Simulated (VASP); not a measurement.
# CsLiBr2 in VASP: single point with PBE

Aim: the single point of CsLiBr2 with PBE.

Program: VASP 6.6.1. These are calculated values, not measurements. Logs are shortened: lines on timing, memory, paths and dates and some standing lists are left out, and cuts for length are marked.

### 1 Starting point

The cell holds a slab with vacuum, 8 atoms: a = 9.807 Å, b = 7.504 Å, c = 18.381 Å, α = 90.00°, β = 90.00°, γ = 91.24°.

The cell was built by a generator and needn't be a form met in nature.

### 2 Single point, PBE, collinear spin, zero start

File INCAR:

```
SYSTEM = CsLiBr2
PREC = Accurate
ENCUT = 520
EDIFF = 1E-6
ISMEAR = -1
SIGMA = 0.1
LREAL = .False.
LASPH = .True.
NELM = 150
ALGO = Normal
ISIF = 2
LWAVE = .False.
LCHARG = .True.
ISPIN = 2
MAGMOM = 0 0 0 0 0 0 0 0
LORBIT = 11
LDIPOL = .True.
IDIPOL = 3
DIPOL = 0.5 0.5 0.496
GGA = PE
LELF = .True.
LVHAR = .True.
LVACPOTAV = .True.
NBANDS = 40
```

File KPOINTS:

```
Automatic mesh
0
Gamma
  2 3 1
  0.5 0 0
```

File POSCAR:

```
CsLiBr2
1.0
   -9.8072950000      0.0000000000      0.0000000000
    0.1627070000      7.5027250000      0.0000000000
    0.0000000000      0.0000000000    -18.3806206300
Li Br Cs
2 4 2
Direct
    0.9183250000      0.7708650000      0.4631092400
    0.6828260000      0.2264260000      0.5375564200
    0.7688540000      0.9983600000      0.4809801600
    0.7711080000      0.4599170000      0.5001391800
    0.4086490000      0.2729690000      0.5170392700
    0.1627770000      0.7626820000      0.4825777600
    0.0541770000      0.2428280000      0.5227190300
    0.4604010000      0.7339380000      0.4624435800
```

Potentials or basis: VASP PAW PBE potentials, release 64 (Li_sv, Br, Cs_sv).

The run is started by

```
$ cat potpaw_PBE.64/Li_sv/POTCAR potpaw_PBE.64/Br/POTCAR potpaw_PBE.64/Cs_sv/POTCAR > POTCAR
$ mpirun -np 1 vasp_std > vasp.out
```

OUTCAR:

```text
SYSTEM = CsLiBr2
   PREC = Accurate
   ENCUT = 520
   EDIFF = 1E-6
   ISMEAR = -1
   LREAL = .False.
   LASPH = .True.
   NELM = 150
   ISIF = 2
   ISPIN = 2
   LORBIT = 11
   GGA = PE

 ion  position               nearest neighbor table
   1  0.918  0.771  0.463-   3 2.30   6 2.43
   2  0.683  0.226  0.538-   4 2.06   3 2.19
   3  0.769  0.998  0.481-   2 2.19   1 2.30
   4  0.771  0.460  0.500-   2 2.06
   5  0.409  0.273  0.517-
   6  0.163  0.763  0.483-   1 2.43   8 2.95
   7  0.054  0.243  0.523-
   8  0.460  0.734  0.462-   6 2.95

  Warning from LATTYP: Monoclinic adjustment (A1->A3, A2->A1, A3->A2)!
  LATTYP: Found a simple monoclinic cell.
 ALAT       =     7.5044890561
 B/A-ratio  =     2.4492834212
 C/A-ratio  =     1.3068571260
 COS(beta)  =    -0.0216812895

  Lattice vectors:

 A1 = (   0.1627070000,   7.5027250000,   0.0000000000)
 A2 = (   0.0000000000,   0.0000000000, -18.3806206300)
 A3 = (  -9.8072950000,   0.0000000000,   0.0000000000)

Analysis of symmetry for initial positions (statically):
=====================================================================
 Subroutine PRICEL returns:
 Original cell was already a primitive cell.

 Routine SETGRP: Setting up the symmetry group for a
 simple monoclinic supercell.

 Subroutine GETGRP returns: Found  1 space group operations
 (whereof  1 operations were pure point group operations)
 out of a pool of  4 trial point group operations.

The static configuration has the point symmetry C_1 .

Analysis of symmetry for dynamics (positions and initial velocities):
=====================================================================
 Subroutine PRICEL returns:
 Original cell was already a primitive cell.

 Routine SETGRP: Setting up the symmetry group for a
 simple monoclinic supercell.

 Subroutine GETGRP returns: Found  1 space group operations
 (whereof  1 operations were pure point group operations)
 out of a pool of  4 trial point group operations.

The dynamic configuration has the point symmetry C_1 .

Analysis of structural, dynamic, and magnetic symmetry:
=====================================================================
 Subroutine PRICEL returns:
 Original cell was already a primitive cell.

 Routine SETGRP: Setting up the symmetry group for a
 simple monoclinic supercell.

 Subroutine GETGRP returns: Found  1 space group operations
 (whereof  1 operations were pure point group operations)
 out of a pool of  4 trial point group operations.

The overall configuration has the point symmetry C_1 .

 Subroutine INISYM returns: Found  1 space group operations
 (whereof  1 operations are pure point group operations),
 and found     1 'primitive' translations

----------------------------------------------------------------------------------------

                                     Primitive cell

  volume of cell :    1352.4725

  direct lattice vectors                    reciprocal lattice vectors
    -9.807295000  0.000000000  0.000000000    -0.101964915  0.002211251  0.000000000
     0.162707000  7.502725000  0.000000000     0.000000000  0.133284906  0.000000000
     0.000000000  0.000000000-18.380620630     0.000000000  0.000000000 -0.054405127

  length of vectors
     9.807295000  7.504489056 18.380620630     0.101988889  0.133284906  0.054405127

  position of ions in fractional coordinates (direct lattice)
     0.918325000  0.770865000  0.463109240
     0.682826000  0.226426000  0.537556420
     0.768854000  0.998360000  0.480980160
     0.771108000  0.459917000  0.500139180
     0.408649000  0.272969000  0.517039270
     0.162777000  0.762682000  0.482577760
     0.054177000  0.242828000  0.522719030
     0.460401000  0.733938000  0.462443580

  ion indices of the primitive-cell ions
   primitive index   ion index
                 1           1
                 2           2
                 3           3
                 4           4
                 5           5
                 6           6
                 7           7
                 8           8

----------------------------------------------------------------------------------------

 KPOINTS: Automatic mesh

Automatic generation of k-mesh.
 Grid dimensions read from file:
 generate k-points for:    2    3    1

 Generating k-lattice:

  Cartesian coordinates                     Fractional coordinates (reciprocal lattice)
    -0.050982457  0.001105625  0.000000000     0.500000000  0.000000000  0.000000000
     0.000000000  0.044428302  0.000000000     0.000000000  0.333333333  0.000000000
     0.000000000  0.000000000 -0.054405127     0.000000000  0.000000000  1.000000000

  Length of vectors
     0.050994445  0.044428302  0.054405127

  Shift w.r.t. Gamma in fractional coordinates (k-lattice)
     0.500000000  0.000000000  0.000000000

 Subroutine IBZKPT returns following result:
 ===========================================

 Found      3 irreducible k-points:

 Following reciprocal coordinates:
            Coordinates               Weight
  0.250000 -0.000000  0.000000      2.000000
  0.250000  0.333333  0.000000      2.000000
 -0.250000  0.333333  0.000000      2.000000
   k-points           NKPTS =      3   k-points in BZ     NKDIM =      3   number of bands    NBANDS=     40
   number of dos      NEDOS =    301   number of ions     NIONS =      8
   total plane-waves  NPLWV = 627200
   dimension x,y,z NGX =    80 NGY =   56 NGZ =  140
   dimension x,y,z NGXF=   160 NGYF=  112 NGZF=  280
   ions per type =               2   4   2
   NGX,Y,Z   is equivalent  to a cutoff of  13.56, 12.41, 12.66 a.u.
   NGXF,Y,Z  is equivalent  to a cutoff of  27.12, 24.81, 25.32 a.u.
 SYSTEM =  CsLiBr2
   PREC   = accura    normal or accurate (medium, high low for compatibility)
   ISTART =      0    job   : 0-new  1-cont  2-samecut
   ICHARG =      2    charge: 1-file 2-atom 10-const
   ISPIN  =      2    spin polarized calculation?
   LNONCOLLINEAR =      F non collinear calculations
   LSORBIT =      F    spin-orbit coupling
   LASPH  =      T    aspherical Exc in radial PAW
   ENCUT  =  520.0 eV  38.22 Ry    6.18 a.u.  18.24 13.95 34.18*2*pi/ulx,y,z
   NELM   =    150;   NELMIN=  2; NELMDL= -5     # of ELM steps
   EDIFF  = 0.1E-05   stopping-criterion for ELM
   LREAL  =      F    real-space projection
   EDIFFG = 0.1E-04   stopping-criterion for IOM
   NSW    =      0    number of steps for IOM
   IBRION =     -1    ionic relax: 0-MD 1-quasi-New 2-CG
   NFREE  =      0    steps in history (QN), initial steepest desc. (CG)
   ISIF   =      2    stress and relaxation
   ISYM   =      2    0-nonsym 1-usesym 2-fastsym
   POTIM  = 0.5000    time-step for ionic-motion
   TEBEG  =    0.0;   TEEND  =   0.0 temperature during run
   PSTRESS=    0.0 pullay stress
   NELECT =      52.0000    total number of electrons
   NUPDOWN=      -1.0000    fix difference up-down
   EMIN   =  10.00;   EMAX   =-10.00  energy-range for DOS
   EFERMI =   0.00;   METHOD = LEGACY
   ISMEAR =    -1;   SIGMA  =   0.10  broadening in eV -4-tet -1-fermi 0-gaus
   EFERMI_NEDOS =   21; number of points for ismear=-14 and -15
   IALGO  =     38    algorithm
   IMIX   =      4    mixing-type and parameters
     AMIX     =   0.40;   BMIX     =  1.00
     AMIX_MAG =   1.60;   BMIX_MAG =  1.00
  volume/ion in A,a.u.               =     169.06      1140.87
  Fermi-wavevector in a.u.,A,eV,Ry     =   0.552543  1.044156  4.153917  0.305304
  Thomas-Fermi vector in A             =   1.585029
   LORBIT       =     11    0 simple, 1 ext, 2 COOP (PROOUT), +10 PAW based schemes
   GGA     = PE    functional components
   LHFCALC =     F    Hartree Fock is set to
   AEXX    =    0.0000 exact exchange contribution
   IVDW    =     0    specifies the selected vdW correction
   LEPSILON=     F    determine dielectric tensor
   LRPA    =     F    only Hartree local field effects (RPA)
 spin polarized calculation
  energy-cutoff  :      520.00
  volume of cell :     1352.47
 maximum number of plane-waves:     36444
 NGX is ok and might be reduce to    80
   NGX = 37   NGY = 27   NGZ = 69

 dipolmoment           0.000000      0.000000      0.000005 electrons x Angstroem

 number of electron      52.0000015 magnetization       0.0000000

 number of electron      52.0000015 magnetization      -0.0000000

 dipolmoment           0.000000      0.000000     -0.050839 electrons x Angstroem

 Free energy of the ion-electron system (eV)
  ---------------------------------------------------
  ext. energy  EPLUGINS =         0.00000000
  ---------------------------------------------------
  free energy    TOTEN  =       -23.33195261 eV

  energy without entropy =      -23.33195260  energy(sigma->0) =      -23.33195261

 E-fermi :  -2.2234     XC(G=0):  -2.0017

 val. band max:       -4.3097189775   @ k =   0.2500  -0.0000   0.0000
 cond. band min:      -0.2715170510   @ k =   0.2500  -0.0000   0.0000
 fundamental gap:      4.0382019265
 Fermi energy:        -2.2233803073

 spin component 1

 k-point     1 :       0.2500   -0.0000    0.0000
  band No.  band energies     occupation
      1     -49.2720      1.00000
      2     -48.7259      1.00000
      3     -24.5163      1.00000
      4     -24.2906      1.00000
      5     -17.8701      1.00000
      6     -17.3955      1.00000
[... 30 lines left out ...]
     37       1.9820      0.00000
     38       2.0938      0.00000

 k-point     2 :       0.2500    0.3333    0.0000
  band No.  band energies     occupation
      1     -49.2720      1.00000
      2     -48.7260      1.00000
      3     -24.5162      1.00000
      4     -24.2906      1.00000
      5     -17.8583      1.00000
      6     -17.4118      1.00000
[... 30 lines left out ...]
     37       1.9158      0.00000
     38       2.1495      0.00000

 k-point     3 :      -0.2500    0.3333    0.0000
  band No.  band energies     occupation
      1     -49.2720      1.00000
      2     -48.7260      1.00000
      3     -24.5162      1.00000
      4     -24.2906      1.00000
      5     -17.8584      1.00000
      6     -17.4116      1.00000
[... 30 lines left out ...]
     37       1.9662      0.00000
     38       2.1056      0.00000
 Fermi energy:        -2.2233803073

 spin component 2

 k-point     1 :       0.2500   -0.0000    0.0000
  band No.  band energies     occupation
      1     -49.2720      1.00000
      2     -48.7259      1.00000
      3     -24.5163      1.00000
      4     -24.2906      1.00000
      5     -17.8701      1.00000
      6     -17.3955      1.00000
[... 30 lines left out ...]
     37       1.9820      0.00000
     38       2.0938      0.00000

 k-point     2 :       0.2500    0.3333    0.0000
  band No.  band energies     occupation
      1     -49.2720      1.00000
      2     -48.7260      1.00000
      3     -24.5162      1.00000
      4     -24.2906      1.00000
      5     -17.8583      1.00000
      6     -17.4118      1.00000
[... 30 lines left out ...]
     37       1.9158      0.00000
     38       2.1495      0.00000

 k-point     3 :      -0.2500    0.3333    0.0000
  band No.  band energies     occupation
      1     -49.2720      1.00000
      2     -48.7260      1.00000
      3     -24.5162      1.00000
      4     -24.2906      1.00000
      5     -17.8584      1.00000
      6     -17.4116      1.00000
[... 30 lines left out ...]
     37       1.9662      0.00000
     38       2.1056      0.00000
 [bands above 38 left out]

------------------------ aborting loop because EDIFF is reached ----------------------------------------

  FORCE on cell =-STRESS in cart. coord.  units (eV):
  Direction    XX          YY          ZZ          XY          YZ          ZX
  --------------------------------------------------------------------------------------
  -------------------------------------------------------------------------------------
  Total        7.2404630      5.8721417      0.6041515     -0.2832642     -0.2458145     -1.4076376
  in kB        8.5772581      6.9563058      0.7156950     -0.3355628     -0.2911988     -1.6675275
  external PRESSURE =       5.4164197 kB  Pullay stress =       0.0000000 kB

 VOLUME and BASIS-vectors are now :
 -----------------------------------------------------------------------------
  energy-cutoff  :      520.00
  volume of cell :     1352.47
      direct lattice vectors                 reciprocal lattice vectors
    -9.807295000  0.000000000  0.000000000    -0.101964915  0.002211251  0.000000000
     0.162707000  7.502725000  0.000000000     0.000000000  0.133284906  0.000000000
     0.000000000  0.000000000-18.380620630     0.000000000  0.000000000 -0.054405127

 POSITION                                       TOTAL-FORCE (eV/Angst)
 -----------------------------------------------------------------------------------
     -8.88086      5.78359     -8.51224        -0.186836     -0.646457     -0.216888
     -6.65983      1.69881     -9.88062         1.895769     -0.780024     -0.767925
     -7.37794      7.49042     -8.84071        -0.112363     -0.923472      0.474644
     -7.48765      3.45063     -9.19287        -0.867001      2.596215      0.702062
     -3.96333      2.04801     -9.50350        -0.302006     -0.185108     -0.105576
     -1.47231      5.72219     -8.87008         1.795063      0.105530     -0.102409
     -0.49182      1.82187     -9.60790        -0.838415     -0.006199     -0.078840
     -4.39587      5.50653     -8.50000        -1.384210     -0.160486      0.094933
 -----------------------------------------------------------------------------------
    total drift:                                0.000284      0.000021      0.001631

  FREE ENERGIE OF THE ION-ELECTRON SYSTEM (eV)
  ---------------------------------------------------
  free  energy   TOTEN  =       -23.3319526133 eV

  energy  without entropy=      -23.3319526028  energy(sigma->0) =      -23.33195261

 vacuum level on the upper side and lower side of the slab         1.006         0.881

 total charge

# of ion       s       p       d       tot
------------------------------------------
    1        2.017   0.046   0.000   2.063
    2        2.034   0.081   0.000   2.115
    3        1.601   3.358   0.004   4.963
    4        1.604   3.352   0.005   4.960
    5        1.600   3.271   0.001   4.873
    6        1.605   3.311   0.004   4.919
    7        1.834   4.710   0.034   6.578
    8        1.836   4.709   0.044   6.589
--------------------------------------------------
tot         14.131  22.838   0.091  37.060

 magnetization (x)

# of ion       s       p       d       tot
------------------------------------------
    1        0.000   0.000   0.000   0.000
    2       -0.000   0.000   0.000   0.000
    3       -0.000  -0.000   0.000  -0.000
    4       -0.000  -0.000  -0.000  -0.000
    5       -0.000  -0.000   0.000  -0.000
    6       -0.000  -0.000   0.000  -0.000
    7       -0.000   0.000   0.000  -0.000
    8        0.000   0.000   0.000   0.000
--------------------------------------------------
tot          0.000  -0.000   0.000  -0.000
```

It took 13 min on 1 thread of Intel Xeon Platinum 8488C (Sapphire Rapids), shared host; peak memory 1.6 GiB.

What came out:

```yaml
Free_energy: -23.3320 eV
Largest_force: 2.826 eV/Å
Band_gap_on_the_k_mesh: 4.04 eV, direct
Net_moment: 0.00 μB per cell
Valence_electrons_inside_the_program's_atomic_spheres: Li 2.06, 2.12; Br 4.96, 4.87, 4.92; Cs 6.58, 6.59
Ionisation_potential_of_the_upper_face: 5.32 eV
```

Forces in eV/Å, atoms in the order of the input:
```
Li  -0.187 -0.646 -0.217
Li   1.896 -0.780 -0.768
Br  -0.112 -0.923  0.475
Br  -0.867  2.596  0.702
Br  -0.302 -0.185 -0.106
Br   1.795  0.106 -0.102
Cs  -0.838 -0.006 -0.079
Cs  -1.384 -0.160  0.095
```

Levels at points of the mesh, in eV from the valence-band top:
Spin up:
```csv
k point,band 24,band 25,band 26,band 27,band 28,band 29
"(0.25, 0.00, 0.00)",-0.29,-0.04,0.00,4.04,4.83,4.97
```
Spin down:
```tsv
k point	band 23	band 24	band 25	band 26	band 27	band 28	band 29	band 30
(0.25, 0.00, 0.00)	-0.51	-0.29	-0.04	0.00	4.04	4.83	4.97	5.42
```

Caveat: the cutoff is under 1.25 times the usual one of these potentials, so pressure, stress and relaxed cells hold a basis-set (Pulay) error; spin-orbit coupling is left out, which moves the levels of the heavy elements.
